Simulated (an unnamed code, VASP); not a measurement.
# Cross-check of HfO2 between VASP and the unnamed code, part 2 of 3

Aim: how closely do two programs agree when they are given the same cell, functional and k mesh? The cell is taken from a series of runs on this material, whose earlier steps may have relaxed, scaled, displaced or heated it; both programs get it as it stands.

VASP 6.6.1 and the unnamed code.

So far: The starting structure; the unnamed code: zone-centre phonons, PBE, pair 1.

## 3. VASP: zone-centre phonons, PBE, pair 1

Level of this step: PBE; plane waves and PAW (Hf_pv, O) (VASP).

The same cell, functional and mesh now go to VASP, with its own data sets.

Lines of VASP's logs that name or quote its potential files are left out.

INCAR

```
SYSTEM = HfO2
PREC = Accurate
ENCUT = 600
EDIFF = 1E-08
NELM = 120
ISMEAR = 0
SIGMA = 0.01
LREAL = .FALSE.
ALGO = Normal
GGA = PE
NBANDS = 17
LASPH = .TRUE.
LORBIT = 11
LWAVE = .FALSE.
LCHARG = .FALSE.
ISIF = 2
IBRION = 8
GGA_COMPAT = .FALSE.
EFERMI = MIDGAP
NELMDL = -8
KPAR = 2
```

POSCAR

```
HfO2
1.0
    3.2523832784      0.0000000000      0.0000000000
   -1.6261916392      2.7321471457      0.0000000000
    0.0000000000      0.0000000000     28.3080000000
Hf O
1 2
Direct
    0.0000000000      0.0000000000      0.3532570298
    0.3352174357      0.6704348714      0.3883462776
    0.6647825643      0.3295651286      0.3181677820
```

KPOINTS

```
Automatic mesh
0
Gamma
9 9 1
0 0 0
```

The projector-augmented-wave data sets are Hf_pv and O (PBE family, release 64).

Started as:

```
> mpirun -np 2 vasp_std
```

Numbers of over 12 decimals in the logs are rounded to 6 here.

Log:

```text
[banner, memory and clock lines left out]
running    2 mpi-ranks, on    1 nodes
 distrk:  each k-point on    1 cores,    2 groups
 distr:  one band on    1 cores,    1 groups

 POSCAR found type information on POSCAR HfO
 POSCAR found :  2 types and       3 ions
 LDA part: xc-table for (Slater+PW92), standard interpolation
 POSCAR, INCAR and KPOINTS ok, starting setup
 FFT: planning ... GRIDC
 FFT: planning ... GRID_SOFT
 FFT: planning ... GRID
 WAVECAR not read
 entering main loop
       N       E                     dE             d eps       ncg     rms          rms(c)
DAV:   1     0.149957335623E+03    0.14996E+03   -0.10691E+04  1058   0.106E+03
DAV:   2    -0.138970119876E+02   -0.16385E+03   -0.15596E+03  1184   0.224E+02
DAV:   3    -0.348852746980E+02   -0.20988E+02   -0.20930E+02  1024   0.840E+01
DAV:   4    -0.352137105957E+02   -0.32844E+00   -0.32764E+00  1280   0.120E+01
DAV:   5    -0.352179774433E+02   -0.42668E-02   -0.42645E-02  1130   0.127E+00
DAV:   6    -0.352180929116E+02   -0.11547E-03   -0.11546E-03  1209   0.204E-01
DAV:   7    -0.352180969485E+02   -0.40369E-05   -0.40368E-05  1196   0.361E-02
DAV:   8    -0.352180971071E+02   -0.15864E-06   -0.15860E-06  1243   0.721E-03    0.575E+01
DAV:   9    -0.300155315826E+02    0.52026E+01   -0.29415E+01   964   0.348E+01    0.491E+01
DAV:  10    -0.298839087165E+02    0.13162E+00   -0.22375E+00  1013   0.114E+01    0.194E+01
DAV:  11    -0.298148054865E+02    0.69103E-01   -0.42984E-01  1275   0.414E+00    0.232E+00
DAV:  12    -0.298084014253E+02    0.64041E-02   -0.23570E-02  1183   0.129E+00    0.214E+00
DAV:  13    -0.298072553793E+02    0.11460E-02   -0.36025E-03  1283   0.420E-01    0.550E-01
DAV:  14    -0.298074386892E+02   -0.18331E-03   -0.55891E-04  1009   0.174E-01    0.331E-01
[...]
DAV:  23    -0.298083284470E+02   -0.14424E-04   -0.42896E-07  1049   0.204E-03    0.407E-04
DAV:  24    -0.298083314614E+02   -0.30144E-05   -0.61813E-08  1121   0.775E-04    0.206E-04
DAV:  25    -0.298083332393E+02   -0.17779E-05   -0.59445E-09   946   0.319E-04    0.405E-04
DAV:  26    -0.298083334937E+02   -0.25443E-06   -0.50445E-10  1017   0.138E-04    0.941E-05
DAV:  27    -0.298083337294E+02   -0.23563E-06   -0.16242E-09   677   0.135E-04    0.397E-05
DAV:  28    -0.298083337520E+02   -0.22663E-07    0.63317E-11   896   0.484E-05    0.160E-05
DAV:  29    -0.298083337625E+02   -0.10474E-07    0.13693E-10   764   0.348E-05    0.118E-05
DAV:  30    -0.298083337680E+02   -0.54642E-08    0.19386E-10   861   0.202E-05
   1 F= -.29808334E+02 E0= -.29808334E+02  d E =0.000000E+00
 Linear response reoptimize wavefunctions to high precision
DAV:   1    -0.298083337687E+02   -0.75806E-09    0.18821E-10   886   0.100E-05
DAV:   2    -0.298083337687E+02    0.41837E-10    0.19741E-10   867   0.231E-06
 Linear response DOF=           6
 Linear response progress:
  Degree of freedom:   1/  6
       N       E                     dE             d eps       ncg     rms          rms(c)
RMM:   1    -0.222721865995E+00   -0.22272E+00    0.26008E+00  1058   0.997E+00
RMM:   2    -0.217248887926E+00    0.54730E-02   -0.29962E-02  1342   0.116E+00    0.927E-01
RMM:   3    -0.216418553209E+00    0.83033E-03   -0.10465E-03  1526   0.180E-01    0.515E-01
RMM:   4    -0.215650431892E+00    0.76812E-03   -0.18566E-04  1695   0.907E-02    0.199E-01
RMM:   5    -0.215291693251E+00    0.35874E-03   -0.22311E-05  1701   0.371E-02    0.162E-02
RMM:   6    -0.215307840208E+00   -0.16147E-04   -0.42871E-06  1758   0.120E-02    0.196E-02
RMM:   7    -0.215307637788E+00    0.20242E-06   -0.51719E-07  1865   0.383E-03    0.138E-02
RMM:   8    -0.215296742619E+00    0.10895E-04    0.60185E-07  1760   0.213E-03    0.115E-03
RMM:   9    -0.215295715334E+00    0.10273E-05   -0.30666E-06  1912   0.641E-04    0.319E-04
RMM:  10    -0.215295839106E+00   -0.12377E-06   -0.28132E-06  1817   0.271E-04    0.131E-04
RMM:  11    -0.215295967865E+00   -0.12876E-06   -0.20131E-06  1924   0.175E-04    0.706E-05
RMM:  12    -0.215295982002E+00   -0.14137E-07   -0.14639E-06  1908   0.139E-04    0.199E-05
RMM:  13    -0.215295998407E+00   -0.16405E-07   -0.76263E-07  1799   0.123E-04    0.238E-05
RMM:  14    -0.215295998348E+00    0.58544E-10   -0.46862E-07  1671   0.117E-04    0.178E-05
[...]
RMM:   3    -0.214539815634E+00    0.85117E-03   -0.11033E-03  1526   0.185E-01    0.535E-01
RMM:   4    -0.213769585436E+00    0.77023E-03   -0.20024E-04  1720   0.924E-02    0.214E-01
RMM:   5    -0.213392986837E+00    0.37660E-03   -0.23789E-05  1711   0.383E-02    0.171E-02
RMM:   6    -0.213410174583E+00   -0.17188E-04   -0.43906E-06  1780   0.122E-02    0.202E-02
RMM:   7    -0.213409885108E+00    0.28948E-06   -0.57378E-07  1913   0.374E-03    0.159E-02
RMM:   8    -0.213399338965E+00    0.10546E-04   -0.11318E-07  1746   0.215E-03    0.763E-04
RMM:   9    -0.213397835362E+00    0.15036E-05   -0.35990E-06  1835   0.708E-04    0.865E-04
RMM:  10    -0.213398238946E+00   -0.40358E-06   -0.41652E-06  1792   0.335E-04    0.705E-05
RMM:  11    -0.213398466644E+00   -0.22770E-06   -0.22553E-06  1757   0.265E-04    0.146E-04
RMM:  12    -0.213398428032E+00    0.38612E-07   -0.11924E-06  1772   0.204E-04    0.252E-05
RMM:  13    -0.213398470965E+00   -0.42933E-07   -0.85391E-07  1684   0.215E-04    0.385E-05
[...]
RMM:  13    -0.304201928326E+00   -0.91735E-07    0.19661E-06  1719   0.129E-03    0.358E-04
RMM:  14    -0.304201677653E+00    0.25067E-06    0.15685E-06  1713   0.738E-04    0.135E-04
RMM:  15    -0.304201681042E+00   -0.33887E-08    0.14526E-06  1708   0.532E-04    0.108E-04
RMM:  16    -0.304201941494E+00   -0.26045E-06    0.54691E-07  1708   0.299E-04    0.291E-05
RMM:  17    -0.304202134600E+00   -0.19311E-06    0.35584E-07  1711   0.275E-04    0.398E-05
RMM:  18    -0.304202082435E+00    0.52165E-07   -0.96985E-08  1722   0.190E-04    0.125E-05
RMM:  19    -0.304202035447E+00    0.46988E-07    0.31075E-07  1719   0.195E-04    0.991E-06
RMM:  20    -0.304202037848E+00   -0.24012E-08   -0.13055E-07  1718   0.157E-04    0.429E-06
RMM:  21    -0.304202046689E+00   -0.88410E-08    0.86597E-08  1711   0.149E-04    0.153E-06
 first order change of Fermi-energy  -0.23847E-04
 force on displaced ion       1 direction 3 :   0.000  -1.549 -28.432
 Linear response progress:
  Degree of freedom:   4/  6
       N       E                     dE             d eps       ncg     rms          rms(c)
RMM:   1    -0.365756669657E+00   -0.36576E+00    0.31300E-01  3233   0.391E+00
RMM:   2    -0.360308679160E+00    0.54480E-02   -0.10405E-02  2370   0.675E-01    0.859E-01
RMM:   3    -0.361669541953E+00   -0.13609E-02   -0.95296E-04  2262   0.196E-01    0.510E-01
RMM:   4    -0.364085978168E+00   -0.24164E-02   -0.84329E-04  2238   0.198E-01    0.390E-02
RMM:   5    -0.363812974393E+00    0.27300E-03   -0.51254E-05  2399   0.399E-02    0.315E-02
RMM:   6    -0.363719882223E+00    0.93092E-04   -0.37405E-06  2528   0.124E-02    0.252E-02
RMM:   7    -0.363704448142E+00    0.15434E-04   -0.39687E-07  2368   0.451E-03    0.975E-03
RMM:   8    -0.363691152754E+00    0.13295E-04   -0.10660E-07  2427   0.215E-03    0.150E-03
RMM:   9    -0.363696938251E+00   -0.57855E-05   -0.32684E-08  2685   0.853E-04    0.914E-04
RMM:  10    -0.363697325052E+00   -0.38680E-06   -0.21500E-08  2577   0.402E-04    0.430E-04
RMM:  11    -0.363696939888E+00    0.38516E-06   -0.24465E-08  2752   0.190E-04    0.584E-05
RMM:  12    -0.363697048890E+00   -0.10900E-06   -0.31632E-08  2740   0.159E-04    0.683E-06
RMM:  13    -0.363697074948E+00   -0.26058E-07    0.40725E-09  2821   0.144E-04    0.932E-06
RMM:  14    -0.363697059942E+00    0.15006E-07   -0.72259E-09  2695   0.142E-04    0.134E-06
RMM:  15    -0.363697062754E+00   -0.28119E-08    0.30399E-08  2447   0.140E-04    0.666E-07
 first order change of Fermi-energy  -0.14924E-04
 force on displaced ion       2 direction 1 :  -9.080   0.016  -0.003
 Linear response progress:
  Degree of freedom:   5/  6
       N       E                     dE             d eps       ncg     rms          rms(c)
RMM:   1    -0.365242634618E+00   -0.36524E+00    0.31196E-01  1971   0.391E+00
RMM:   2    -0.360032600100E+00    0.52100E-02   -0.10648E-02  1434   0.671E-01    0.896E-01
RMM:   3    -0.361434220518E+00   -0.14016E-02   -0.95404E-04  1386   0.193E-01    0.530E-01
RMM:   4    -0.363848037942E+00   -0.24138E-02   -0.78951E-04  1360   0.193E-01    0.390E-02
RMM:   5    -0.363614852160E+00    0.23319E-03   -0.48879E-05  1474   0.381E-02    0.314E-02
RMM:   6    -0.363513696569E+00    0.10116E-03   -0.37953E-06  1511   0.128E-02    0.235E-02
RMM:   7    -0.363501327655E+00    0.12369E-04   -0.39708E-07  1468   0.442E-03    0.107E-02
RMM:   8    -0.363487816077E+00    0.13512E-04   -0.98614E-08  1521   0.210E-03    0.193E-03
RMM:   9    -0.363492670053E+00   -0.48540E-05   -0.24106E-08  1616   0.740E-04    0.137E-03
RMM:  10    -0.363493616688E+00   -0.94663E-06   -0.11647E-08  1597   0.338E-04    0.163E-04
RMM:  11    -0.363492944965E+00    0.67172E-06   -0.13159E-08  1591   0.206E-04    0.602E-05
RMM:  12    -0.363493060702E+00   -0.11574E-06   -0.16389E-08  1619   0.169E-04    0.434E-05
RMM:  13    -0.363493035357E+00    0.25345E-07   -0.10335E-08  1625   0.137E-04    0.138E-05
RMM:  14    -0.363493026177E+00    0.91805E-08    0.18038E-08  1665   0.141E-04    0.755E-06
 first order change of Fermi-energy   0.80745E-02
 force on displaced ion       2 direction 2 :   0.000 -10.130  -0.581
 Linear response progress:
  Degree of freedom:   6/  6
       N       E                     dE             d eps       ncg     rms          rms(c)
RMM:   1    -0.401053572306E+00   -0.40105E+00    0.28764E-01  1958   0.378E+00
RMM:   2    -0.395331380284E+00    0.57222E-02   -0.89650E-03  1390   0.621E-01    0.741E-01
RMM:   3    -0.395976262780E+00   -0.64488E-03   -0.14725E-03  1476   0.218E-01    0.467E-01
RMM:   4    -0.397598046979E+00   -0.16218E-02   -0.13983E-03  1407   0.223E-01    0.540E-02
RMM:   5    -0.397112838273E+00    0.48521E-03   -0.11152E-04  1470   0.553E-02    0.286E-02
RMM:   6    -0.396762526169E+00    0.35031E-03   -0.13816E-05  1452   0.261E-02    0.124E-02
RMM:   7    -0.396744020747E+00    0.18505E-04   -0.21247E-06  1545   0.700E-03    0.735E-03
RMM:   8    -0.396700722358E+00    0.43298E-04   -0.35165E-06  1486   0.701E-03    0.249E-03
RMM:   9    -0.396685883524E+00    0.14839E-04   -0.35203E-07  1513   0.214E-03    0.177E-03
RMM:  10    -0.396666889413E+00    0.18994E-04   -0.21873E-06  1565   0.453E-03    0.678E-04
RMM:  11    -0.396649017743E+00    0.17872E-04   -0.64551E-07  1581   0.233E-03    0.384E-04
RMM:  12    -0.396640824549E+00    0.81932E-05   -0.39843E-07  1687   0.170E-03    0.164E-04
RMM:  13    -0.396637849082E+00    0.29755E-05   -0.25628E-07  1671   0.794E-04    0.113E-04
RMM:  14    -0.396637632716E+00    0.21637E-06   -0.13334E-07  1704   0.845E-04    0.896E-05
[...]
RMM:  23    -0.396635706157E+00    0.52204E-08   -0.13521E-07  1619   0.197E-04    0.625E-07
RMM:  24    -0.396635704710E+00    0.14478E-08   -0.15677E-07  1544   0.195E-04    0.305E-07
RMM:  25    -0.396635704153E+00    0.55666E-09   -0.14863E-07  1573   0.195E-04    0.185E-07
RMM:  26    -0.396635703387E+00    0.76616E-09   -0.15960E-07  1548   0.195E-04    0.193E-07
RMM:  27    -0.396635703503E+00   -0.11606E-09   -0.14646E-07  1486   0.194E-04    0.146E-07
RMM:  28    -0.396635703518E+00   -0.14968E-10   -0.16975E-07  1500   0.194E-04    0.162E-07
RMM:  29    -0.396635703445E+00    0.73195E-10   -0.14015E-07  1508   0.194E-04    0.133E-07
RMM:  30    -0.396635703328E+00    0.11696E-09   -0.16889E-07  1468   0.194E-04    0.140E-07
 first order change of Fermi-energy  -0.32268E+01
 force on displaced ion       2 direction 3 :  -0.000  -0.558 -15.993
 Linear response finished
```

From OUTCAR (step 3):

```text
ion  position               nearest neighbor table
   1  0.000  0.000  0.353-   3 2.08   2 2.08   3 2.11   3 2.11   2 2.11   2 2.11
   2  0.335  0.670  0.388-   1 2.08   1 2.11   1 2.11
   3  0.665  0.330  0.318-   1 2.08   1 2.11   1 2.11

  LATTYP: Found a base centered orthorhombic cell.
 ALAT       =     3.2523832784
 B/A-ratio  =     1.6800892834
 C/A-ratio  =     8.7037712277

 Subroutine GETGRP returns: Found  4 space group operations
 (whereof  2 operations were pure point group operations)

The static configuration has the point symmetry C_1h.
 The point group associated with its full space group is C_2h.

 Found     25 irreducible k-points:

   k-points           NKPTS =     25   k-points in BZ     NKDIM =     25   number of bands    NBANDS=     17

   dimension x,y,z NGX =    28 NGY =   28 NGZ =  240
   dimension x,y,z NGXF=    56 NGYF=   56 NGZF=  480

   ENCUT  =  600.0 eV  44.10 Ry    6.64 a.u.   6.50  6.35 56.54*2*pi/ulx,y,z

   NELECT =      22.0000    total number of electrons

 k-points in reciprocal lattice and weights: Automatic mesh
   0.00000000  0.00000000  0.00000000       0.012
   0.11111111  0.00000000  0.00000000       0.049
   0.22222222 -0.00000000  0.00000000       0.049
   0.33333333  0.00000000  0.00000000       0.049
   0.44444444 -0.00000000  0.00000000       0.049
   0.00000000  0.11111111  0.00000000       0.025
   0.11111111  0.11111111  0.00000000       0.049
   0.22222222  0.11111111  0.00000000       0.049
   0.33333333  0.11111111  0.00000000       0.049
[...]
0.00000000  0.44444444  0.00000000       0.025
   0.11111111  0.44444444  0.00000000       0.025

 average (electrostatic) potential at core
       1 -47.0535       2 -79.6492       3 -79.6492

  Total       -0.1651354      2.0534768     -0.5225185      0.0000000     -0.0193254      0.0000000
  in kB       -1.0518061     13.0793267     -3.3281067      0.0000000     -0.1230904      0.0000000
  external PRESSURE =       2.8998047 kB  Pullay stress =       0.0000000 kB

  energy-cutoff  :      600.00
  volume of cell :      251.54
      direct lattice vectors                 reciprocal lattice vectors
     3.252383278  0.000000000  0.000000000     0.307466837  0.183006249  0.000000000
    -1.626191639  2.732147146  0.000000000     0.000000000  0.366012497  0.000000000
     0.000000000  0.000000000 28.308000000     0.000000000  0.000000000  0.035325703

 POSITION                                       TOTAL-FORCE (eV/Angst)
 -----------------------------------------------------------------------------------
      0.00000      0.00000     10.00000         0.000000      0.000000      0.000000
      0.00000      1.83173     10.99331         0.000000     -0.009640     -0.219762
      1.62619      0.90042      9.00669         0.000000      0.009640      0.219762
 -----------------------------------------------------------------------------------
    total drift:                                0.000000      0.000004     -0.000022

 Eigenvectors and eigenvalues of the dynamical matrix
 ----------------------------------------------------

   1 f  =   16.512600 THz   103.751729 2PiTHz  550.801063 cm-1    68.290598 meV
             X         Y         Z           dx          dy          dz
      0.000000  0.000000 10.000000     0.000000    0.000000    0.000000
      0.000000  1.831727 10.993306     0.000000   -0.131995   -0.694678
      1.626192  0.900420  9.006694    -0.000000    0.131995    0.694678

   2 f  =   16.031184 THz   100.726902 2PiTHz  534.742753 cm-1    66.299622 meV
             X         Y         Z           dx          dy          dz
      0.000000  0.000000 10.000000     0.000000    0.030169    0.388855
      0.000000  1.831727 10.993306     0.000000   -0.050841   -0.649119
      1.626192  0.900420  9.006694    -0.000000   -0.050841   -0.649119

   3 f  =   15.584770 THz    97.921999 2PiTHz  519.851977 cm-1    64.453402 meV
             X         Y         Z           dx          dy          dz
      0.000000  0.000000 10.000000     0.000000   -0.000000    0.000000
      0.000000  1.831727 10.993306     0.000000    0.694678   -0.131995
      1.626192  0.900420  9.006694    -0.000000   -0.694678    0.131995

   4 f  =   14.986364 THz    94.162100 2PiTHz  499.891283 cm-1    61.978592 meV
             X         Y         Z           dx          dy          dz
      0.000000  0.000000 10.000000     0.000000    0.000000    0.000000
      0.000000  1.831727 10.993306    -0.707107    0.000000   -0.000000
      1.626192  0.900420  9.006694     0.707107   -0.000000   -0.000000

   5 f  =    8.726046 THz    54.827361 2PiTHz  291.069547 cm-1    36.088008 meV
             X         Y         Z           dx          dy          dz
      0.000000  0.000000 10.000000     0.000000    0.387983   -0.030296
      0.000000  1.831727 10.993306    -0.000000   -0.649380    0.050803
      1.626192  0.900420  9.006694    -0.000000   -0.649380    0.050803

   6 f  =    7.892091 THz    49.587470 2PiTHz  263.251820 cm-1    32.639051 meV
             X         Y         Z           dx          dy          dz
      0.000000  0.000000 10.000000    -0.390131    0.000000   -0.000000
      0.000000  1.831727 10.993306     0.651075   -0.000000    0.000000
      1.626192  0.900420  9.006694     0.651075   -0.000000    0.000000

   7 f/i=    0.001509 THz     0.009481 2PiTHz    0.050333 cm-1     0.006241 meV
             X         Y         Z           dx          dy          dz
      0.000000  0.000000 10.000000    -0.000000   -0.236304   -0.889995
      0.000000  1.831727 10.993306    -0.000000   -0.070682   -0.266531
      1.626192  0.900420  9.006694    -0.000000   -0.070682   -0.266531

   8 f/i=    0.001933 THz     0.012148 2PiTHz    0.064491 cm-1     0.007996 meV
             X         Y         Z           dx          dy          dz
      0.000000  0.000000 10.000000     0.920759   -0.000000   -0.000000
      0.000000  1.831727 10.993306     0.275864   -0.000000   -0.000000
      1.626192  0.900420  9.006694     0.275864   -0.000000   -0.000000

   9 f/i=    0.008326 THz     0.052313 2PiTHz    0.277720 cm-1     0.034433 meV
             X         Y         Z           dx          dy          dz
      0.000000  0.000000 10.000000    -0.000000    0.890348   -0.236184
      0.000000  1.831727 10.993306    -0.000000    0.265941   -0.070882
      1.626192  0.900420  9.006694    -0.000000    0.265941   -0.070882

 ELASTIC MODULI CONTR FROM IONIC RELAXATION (kBar)
 Direction    XX          YY          ZZ          XY          YZ          ZX
 --------------------------------------------------------------------------------
 XX        -129.5865    -99.9171   -162.1716      0.0000     48.3905     -0.0000
 YY         -99.9171   -161.7051   -172.0224      0.0000    -80.2064     -0.0000
 ZZ        -162.1716   -172.0224   -229.0202      0.0000     -4.6527     -0.0000
 XY           0.0000      0.0000      0.0000    -10.8394      0.0000     46.0889
 YZ          48.3905    -80.2064     -4.6527      0.0000   -181.1892     -0.0000
 ZX          -0.0000     -0.0000     -0.0000     46.0889     -0.0000   -195.9696
 --------------------------------------------------------------------------------
```

## 4. Side by side

Known differences besides the potentials themselves: fixed occupations in the unnamed code, narrow Gaussian smearing in VASP; the unnamed code cuts the interaction across the vacuum, VASP repeats the sheet without a dipole correction; the data sets hold 38 valence electrons in the unnamed code (on its PAW soft_1 files) and 22 in VASP; the cutoff is 420 eV in the unnamed code and 600 eV in VASP. Total energies have different zeros and are not compared.

Both answers:

| quantity | unnamed code | VASP | difference |
| --- | --- | --- | --- |
| optical mode 1 (cm⁻¹) | 265.0 | 263.3 | +0.67 % |
| optical mode 2 (cm⁻¹) | 291.3 | 291.1 | +0.09 % |
| optical mode 3 (cm⁻¹) | 503.7 | 499.9 | +0.77 % |
| optical mode 4 (cm⁻¹) | 522.4 | 519.9 | +0.48 % |
| optical mode 5 (cm⁻¹) | 539.8 | 534.7 | +0.94 % |
| optical mode 6 (cm⁻¹) | 552.7 | 550.8 | +0.35 % |

Modes are paired by rising frequency, not by their patterns, so a pair may set unlike modes beside each other; they are those without the splitting of longitudinal modes. Where the cell holds vacuum, a pressure given here is an average over it and none of the material.

[end of part 2 of 3]

[Lines on the potential files, build, host, timing and source positions are cut from VASP's logs without a mark.]

[Logs are printed without paths, hosts, clocks, repeated set-up lines and the standing remarks that a program may print on its own settings, such as how far it seeks lower states.]

[Hosts, paths, dates, database ids (printed as entryN), source tags and the programs' standing remarks are cut or masked in the printed files.]

[VASP runs that did not converge can be left out without a line of their own.]
